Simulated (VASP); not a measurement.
Na$_{2}$S (antifluorite):

```xyz
3
Lattice="0.0000 3.2700 3.2700 3.2700 0.0000 3.2700 3.2700 3.2700 0.0000" Properties=species:S:1:pos:R:3 pbc="T T T"
Na     1.6350     1.6350     1.6350
Na     4.9050     4.9050     4.9050
S      0.0000     0.0000     0.0000
```

The lowest empty band near Γ, direction [111], from PBE with spin-orbit coupling in VASP (PAW); its two spin partners are averaged. The gap over the points computed is 2.46 eV, and the next band on that side lies 5.25 eV away at the edge.

Numerical set-up: 400 eV cut-off, 7×7×7 Γ-centred mesh, Gaussian smearing of 0.050 eV, potentials Na_pv S.

| distance from the edge in k (1/Å) | distance in energy (meV) |
|---|---|
| 0.018 | 4.3 |
| 0.025 | 8.2 |
| 0.035 | 16.1 |
| 0.050 | 32.7 |
| 0.070 | 63.3 |

### Question
Fit E(1 + αE) = ħ²k²/2m* (ħ²/2m0 = 3.810 eV Å²) and predict the row at 0.095 1/Å.

### Answer
Least squares on the energies gives the electron mass m* = 0.288 m0 and α = 0.38 per eV, and so 114.4 meV. The run gave 114.3 meV, -0.1 meV from the fit.

Left out are points under 3 meV from the edge, since the levels carry 0.1 meV, and points farther than half the way to the next band.

The compound is Na2S in the antifluorite structure. The cell was not relaxed at this level.
